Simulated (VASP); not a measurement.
Output of a VASP run:

File OSZICAR:
```
...
DAV:  12    -0.160516963736E+02    0.70164E-06   -0.26222E-06   488   0.839E-03    0.176E-03
DAV:  13    -0.160516965014E+02   -0.12778E-06   -0.14273E-07   372   0.262E-03    0.398E-04
DAV:  14    -0.160516964729E+02    0.28412E-07   -0.26820E-08   264   0.110E-03
   1 F= -.16051696E+02 E0= -.16051480E+02  d E =-.160517E+02
       N       E                     dE             d eps       ncg     rms          rms(c)
DAV:   1    -0.160538431411E+02   -0.21466E-02   -0.35392E-02   424   0.126E+00    0.362E-02
DAV:   2    -0.160538976795E+02   -0.54538E-04   -0.17286E-03   472   0.279E-01    0.176E-02
DAV:   3    -0.160538739267E+02    0.23753E-04   -0.85780E-05   484   0.626E-02    0.635E-03
DAV:   4    -0.160538737796E+02    0.14707E-06   -0.15519E-05   488   0.254E-02    0.307E-03
DAV:   5    -0.160538732174E+02    0.56224E-06   -0.14569E-06   508   0.713E-03    0.744E-04
DAV:   6    -0.160538731990E+02    0.18339E-07   -0.81896E-08   264   0.204E-03
   2 F= -.16053873E+02 E0= -.16053655E+02  d E =-.217673E-02
       N       E                     dE             d eps       ncg     rms          rms(c)
DAV:   1    -0.160554147276E+02   -0.15415E-02   -0.12962E-01   424   0.241E+00    0.688E-02
DAV:   2    -0.160556138647E+02   -0.19914E-03   -0.63300E-03   472   0.534E-01    0.338E-02
DAV:   3    -0.160555288640E+02    0.85001E-04   -0.31164E-04   484   0.120E-01    0.125E-02
DAV:   4    -0.160555286346E+02    0.22935E-06   -0.56463E-05   464   0.484E-02    0.603E-03
DAV:   5    -0.160555269836E+02    0.16510E-05   -0.55065E-06   512   0.138E-02    0.148E-03
DAV:   6    -0.160555269557E+02    0.27901E-07   -0.34141E-07   408   0.398E-03
   3 F= -.16055527E+02 E0= -.16055309E+02  d E =-.383048E-02
       N       E                     dE             d eps       ncg     rms          rms(c)
DAV:   1    -0.160559736702E+02   -0.44669E-03   -0.59507E-03   432   0.478E-01    0.314E-02
DAV:   2    -0.160559327383E+02    0.40932E-04   -0.16771E-04   488   0.916E-02    0.175E-02
DAV:   3    -0.160559095428E+02    0.23196E-04   -0.55255E-05   496   0.402E-02    0.297E-03
DAV:   4    -0.160559095389E+02    0.39554E-08   -0.43058E-06   444   0.133E-02    0.140E-03
DAV:   5    -0.160559095260E+02    0.12874E-07   -0.16129E-07   364   0.277E-03
   4 F= -.16055910E+02 E0= -.16055673E+02  d E =-.382570E-03
       N       E                     dE             d eps       ncg     rms          rms(c)
DAV:   1    -0.160559864716E+02   -0.76933E-04   -0.18597E-03   436   0.267E-01    0.175E-02
DAV:   2    -0.160559737597E+02    0.12712E-04   -0.52186E-05   488   0.511E-02    0.975E-03
DAV:   3    -0.160559665129E+02    0.72468E-05   -0.16989E-05   496   0.223E-02    0.166E-03
DAV:   4    -0.160559665004E+02    0.12505E-07   -0.13425E-06   448   0.744E-03    0.787E-04
DAV:   5    -0.160559664893E+02    0.11184E-07   -0.48845E-08   252   0.156E-03
   5 F= -.16055966E+02 E0= -.16055720E+02  d E =-.439534E-03
       N       E                     dE             d eps       ncg     rms          rms(c)
DAV:   1    -0.160560554678E+02   -0.88967E-04   -0.74031E-04   468   0.177E-01    0.128E-02
DAV:   2    -0.160560477995E+02    0.76683E-05   -0.26143E-05   480   0.356E-02    0.738E-03
DAV:   3    -0.160560432293E+02    0.45701E-05   -0.12178E-05   496   0.188E-02    0.104E-03
DAV:   4    -0.160560433057E+02   -0.76352E-07   -0.79095E-07   424   0.553E-03
   6 F= -.16056043E+02 E0= -.16055804E+02  d E =-.768164E-04
```

### OUTCAR
```
------------------------ aborting loop because EDIFF is reached ----------------------------------------
  FORCE on cell =-STRESS in cart. coord.  units (eV):
  Direction    XX          YY          ZZ          XY          YZ          ZX
  --------------------------------------------------------------------------------------
  Total        2.4233931      2.4233934      2.4700814      0.0000000     -0.0000000      0.0000000
  in kB       32.0087905     32.0087941     32.6254615      0.0000000     -0.0000000      0.0000000
  external PRESSURE =      32.2143487 kB  Pullay stress =       0.0000000 kB
  volume of cell :      121.30
      direct lattice vectors                 reciprocal lattice vectors
     2.233832629 -3.869111825  0.000000000     0.223830556 -0.129228625  0.000000000
     2.233832629  3.869111825 -0.000000000     0.223830556  0.129228625 -0.000000000
    -0.000000000  0.000000000  7.017352197     0.000000000  0.000000000  0.142503892
 POSITION                                       TOTAL-FORCE (eV/Angst)
 -----------------------------------------------------------------------------------
      2.23383      3.86911      7.01735         0.000000     -0.000000     -0.000000
      2.23383      1.28971      4.43582         0.000000     -0.000000     -0.008478
      2.23383     -1.28971      2.58153         0.000000      0.000000      0.008478
      2.23383      1.28971      1.54906        -0.000000      0.000000      0.004966
      2.23383     -1.28971      5.46829        -0.000000     -0.000000     -0.004966
 -----------------------------------------------------------------------------------
    total drift:                                0.000000      0.000000      0.000000
  FREE ENERGIE OF THE ION-ELECTRON SYSTEM (eV)
  ---------------------------------------------------
  free  energy   TOTEN  =       -16.0560433057 eV

  energy  without entropy=      -16.0555641666  energy(sigma->0) =      -16.05580374

 reached required accuracy - stopping structural energy minimisation
```
(Selected blocks of OUTCAR.)

File POSCAR:
```
Mg3Sb2
1
    2.2350392689    -3.8712017265     0.0000000000
    2.2350392689     3.8712017265     0.0000000000
    0.0000000000     0.0000000000     7.0097773781
Mg Sb
3 2
Direct
  0.0000000000   0.0000000000   1.0000000000
  0.3333330000   0.6666670000   0.6339901148
  0.6666670000   0.3333330000   0.3660098852
  0.3333330000   0.6666670000   0.2241337230
  0.6666670000   0.3333330000   0.7758662770
```

**Question.** Write an INCAR and KPOINTS that could have produced this output.

**Answer.** Several could match; the one computed here: the input of the run itself, PBEsol GGA, plane waves, VASP's PBE PAW potentials (set 64).

### INCAR
```
! general
SYSTEM  = Mg3Sb2
PREC    = Accurate
ENCUT   = 520
LREAL   = .FALSE.
LASPH   = .TRUE.

! electronic loop
EDIFF   = 1E-7
NELM    = 100
ALGO    = Normal
LMAXMIX = 4

! smearing
ISMEAR  = 0
SIGMA   = 0.05

! functional
GGA     = PS

! ions
IBRION  = 2
NSW     = 30
ISIF    = 4
EDIFFG  = -0.01

! output
LWAVE   = .FALSE.
LCHARG  = .FALSE.
```

### KPOINTS
```
Automatic mesh
0
Gamma
6 6 3
0 0 0
```

POTCAR, in this order: Mg Sb (PBE.64 set). Program: vasp_std.

The compound is Mg3Sb2 in the a-la2o3 structure. This cell is one point of a volume scan, at 0.94 of the reference volume. Symmetry was kept, so distortions that lower it aren't found.
